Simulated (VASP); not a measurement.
# LiMg2Ga in VASP: further runs, part 2 of 2

VASP 6.6.1.

## 5. Molecular dynamics, PBE

The input, INCAR:

```
SYSTEM = LiMg2Ga
PREC = Accurate ; ENCUT = 520
EDIFF = 1E-5 ; ISMEAR = 0
SIGMA = 0.1 ; LREAL = .FALSE.
LASPH = .TRUE. ; NELM = 60
ALGO = Fast ; ISIF = 2
LWAVE = .FALSE. ; LCHARG = .TRUE.
GGA = PE ; IBRION = 0
NSW = 40 ; POTIM = 2.0
TEBEG = 900.0 ; TEEND = 900.0
ISYM = 0 ; NELMIN = 4
RANDOM_SEED = 412055 0 0 ; MDALGO = 2
SMASS = 0
```

The input, KPOINTS:

```
Automatic mesh
0
G
  4 4 1
  0 0 0
```

The input, POSCAR:

```
LiMg2Ga
1.0
    4.6469870000      0.0000000000      0.0000000000
    2.2227750000      4.0454920000      0.0000000000
    0.0000000000      0.0000000000     15.7762710000
Li Mg Ga
1 2 1
Direct
    0.5611370000      0.5409080000      0.0372980000
    0.5128210000      0.5814030000      0.1989810000
    0.8728070000      0.8692330000      0.0946990000
    0.2352010000      0.2249140000      0.1449180000
```

Potentials or basis: VASP PAW PBE potentials, release 64 (Li_sv, Mg, Ga_d).

On the command line:

```console
cat potpaw_PBE.64/Li_sv/POTCAR potpaw_PBE.64/Mg/POTCAR potpaw_PBE.64/Ga_d/POTCAR > POTCAR
mpirun -np 1 vasp_std > vasp.out
```

OUTCAR:

```text
SYSTEM = LiMg2Ga
   PREC = Accurate
   ENCUT = 520
   EDIFF = 1E-5
   ISMEAR = 0
   LREAL = .FALSE.
   LASPH = .TRUE.
   NELM = 60
   ISIF = 2
   GGA = PE
   IBRION = 0
   NSW = 40
   POTIM = 2.0
   TEBEG = 900.0
   ISYM = 0
   NELMIN = 4

 ion  position               nearest neighbor table
   1  0.561  0.541  0.037-   2 2.56   3 2.71   3 2.86   3 2.95
   2  0.513  0.581  0.199-   1 2.56   4 2.67   4 2.74   4 3.06   3 3.07   3 3.08   3 3.32
   3  0.873  0.869  0.095-   1 2.71   4 2.72   4 2.74   1 2.86   1 2.95   4 2.97   2 3.07   2 3.08
                             2 3.32
   4  0.235  0.225  0.145-   2 2.67   3 2.72   3 2.74   2 2.74   3 2.97   2 3.06

IMPORTANT INFORMATION: All symmetrisations will be switched off!
NOSYMM: (Re-)initialisation of all symmetry stuff for point group C_1.

----------------------------------------------------------------------------------------
[... 375 lines left out ...]

 number of electron      19.9999992 magnetization

 Free energy of the ion-electron system (eV)
  ---------------------------------------------------
  ext. energy  EPLUGINS =         0.00000000
  ---------------------------------------------------
  free energy    TOTEN  =        -6.48789064 eV

  energy without entropy =       -6.47002736  energy(sigma->0) =       -6.47895900

 E-fermi :  -1.0358     XC(G=0):  -3.7272

 val. band max:       -1.0499178917   @ k =   0.2500   0.0000   0.0000
 cond. band min:      -1.0159913144   @ k =   0.0000   0.2500   0.0000
 fundamental gap:      0.0339265773
 Fermi energy:        -1.0357694877

 k-point     1 :       0.0000    0.0000    0.0000
  band No.  band energies     occupation
      1     -49.2067      2.00000
      2     -15.6571      2.00000
      3     -15.6437      2.00000
      4     -15.6378      2.00000
      5     -15.6288      2.00000
      6     -15.6173      2.00000
      7      -8.3671      2.00000
      8      -3.6976      2.00000
      9      -1.5173      2.00000
     10      -0.3503      0.00000
     11      -0.1217      0.00000
     12       0.1641      0.00000
     13       0.9770      0.00000
     14       1.4027      0.00000
[... 188 lines left out ...]
  ENERGY OF THE ELECTRON-ION-THERMOSTAT SYSTEM (eV)
  ---------------------------------------------------
% ion-electron   TOTEN  =        -6.487891  see above
  kinetic energy EKIN   =         0.322949
  kin. lattice  EKIN_LAT=         0.000000  (temperature  832.81 K)
  nose potential ES     =        -0.168598
  nose kinetic   EPS    =         0.007150
  ---------------------------------------------------
  total energy   ETOTAL =        -6.326389 eV
```

OSZICAR:

```text
N       E                     dE             d eps       ncg     rms          rms(c)
DAV:   1     0.730479133979E+02    0.73048E+02   -0.82840E+03   312   0.111E+03
[... 254 lines left out ...]
     39 T=   879. E= -.63264585E+01 F= -.64952913E+01 E0= -.64867315E+01  EK= 0.34104E+00 SP= -.18E+00 SK= 0.77E-02
       N       E                     dE             d eps       ncg     rms          rms(c)
DAV:   1    -0.648788124992E+01    0.74096E-02   -0.37747E-03   442   0.620E-01    0.317E-03
RMM:   2    -0.648788746972E+01   -0.62198E-05   -0.58105E-05   237   0.806E-02    0.125E-03
RMM:   3    -0.648788933868E+01   -0.18690E-05   -0.95563E-06   176   0.372E-02    0.676E-04
RMM:   4    -0.648789063702E+01   -0.12983E-05   -0.33600E-06   162   0.205E-02
     40 T=   833. E= -.63263894E+01 F= -.64878906E+01 E0= -.64789590E+01  EK= 0.32295E+00 SP= -.17E+00 SK= 0.72E-02
```

CONTCAR:

```text
LiMg2Ga
   1.00000000000000
     4.6469870000000002    0.0000000000000000    0.0000000000000000
     2.2227749999999999    4.0454920000000003    0.0000000000000000
     0.0000000000000000    0.0000000000000000   15.7762709999999995
  Li              Mg              Ga
     1     2     1
Direct
     0.6400494392751453    0.5074695187608071   -0.0050873608915204
     0.5966693047684252    0.5437679275226729    0.2216543832672613
     0.8988522177821984    0.8733033570660378    0.1054807396389879
     0.1889588953155872    0.2399763777169384    0.1375172085482983

  0.14290954E-02 -0.13981027E-02 -0.11505384E-04
  0.25214856E-02 -0.62173902E-02  0.28477420E-02
 -0.11081383E-01 -0.24743370E-02  0.22928063E-02
  0.28402443E-02  0.31704478E-02 -0.17908061E-02

           1
   2.00000000000000
 -0.22625426E+00  0.14675414E-01  0.15898204E-01 -0.24154107E+00
  0.64099512E+00  0.50677833E+00  0.99491118E+00
  0.59922477E+00  0.54069419E+00  0.22201540E+00
  0.89466806E+00  0.87208010E+00  0.10577140E+00
  0.18943157E+00  0.24154378E+00  0.13729018E+00
  0.00000000E+00  0.00000000E+00  0.00000000E+00
  0.00000000E+00  0.00000000E+00  0.00000000E+00
  0.00000000E+00  0.00000000E+00  0.00000000E+00
  0.00000000E+00  0.00000000E+00  0.00000000E+00
  0.00000000E+00  0.00000000E+00  0.00000000E+00
  0.00000000E+00  0.00000000E+00  0.00000000E+00
  0.00000000E+00  0.00000000E+00  0.00000000E+00
  0.00000000E+00  0.00000000E+00  0.00000000E+00
```

It took 11 min on 1 thread of Intel Xeon 6975P-C (Granite Rapids), shared host; peak memory 0.51 GiB.

Step by step:
```tsv
step	potential energy change (eV)	largest force (eV/Å)	pressure (GPa)	volume (Å³)	temperature (K)
1	0.0000	0.8403	0.09	296.58	892
2	0.0148	0.7958	0.14	296.58	862
3	0.0318	0.9007	0.18	296.58	820
4	0.0497	1.0052	0.22	296.58	776
5	0.0672	1.1031	0.26	296.58	737
6	0.0830	1.1909	0.29	296.58	704
7	0.0960	1.2647	0.31	296.58	682
8	0.1054	1.3225	0.33	296.58	673
9	0.1108	1.3629	0.34	296.58	678
10	0.1125	1.3857	0.34	296.58	698
11	0.1111	1.3912	0.34	296.58	730
12	0.1073	1.3806	0.33	296.58	773
13	0.1025	1.3551	0.31	296.58	823
14	0.0979	1.3164	0.28	296.58	877
15	0.0948	1.2661	0.25	296.58	930
16	0.0943	1.3438	0.22	296.58	979
17	0.0972	1.4418	0.18	296.58	1019
18	0.1039	1.5383	0.14	296.58	1047
19	0.1143	1.6320	0.10	296.58	1063
20	0.1276	1.7193	0.06	296.58	1067
21	0.1427	1.7974	0.02	296.58	1062
22	0.1581	1.8616	-0.01	296.58	1050
23	0.1725	1.9096	-0.05	296.58	1037
24	0.1848	1.9388	-0.09	296.58	1025
25	0.1942	1.9466	-0.13	296.58	1017
26	0.2002	1.9317	-0.18	296.58	1013
27	0.2027	1.8938	-0.23	296.58	1016
28	0.2019	1.8336	-0.28	296.58	1023
29	0.1983	1.7530	-0.33	296.58	1035
30	0.1928	1.6557	-0.39	296.58	1047
31	0.1862	1.5469	-0.44	296.58	1058
32	0.1796	1.4323	-0.49	296.58	1064
33	0.1738	1.3193	-0.54	296.58	1063
34	0.1696	1.2137	-0.58	296.58	1053
35	0.1676	1.1217	-0.62	296.58	1034
36	0.1680	1.0486	-0.65	296.58	1005
37	0.1708	0.9989	-0.67	296.58	968
38	0.1755	0.9738	-0.69	296.58	926
39	0.1819	0.9708	-0.70	296.58	880
40	0.1893	0.9840	-0.70	296.58	833
```

Caveat: the k mesh is coarse (spacing up to 0.39 Å⁻¹), so the values aren't converged; the cutoff is under 1.25 times the usual one of these potentials, so pressure, stress and relaxed cells hold a basis-set (Pulay) error.
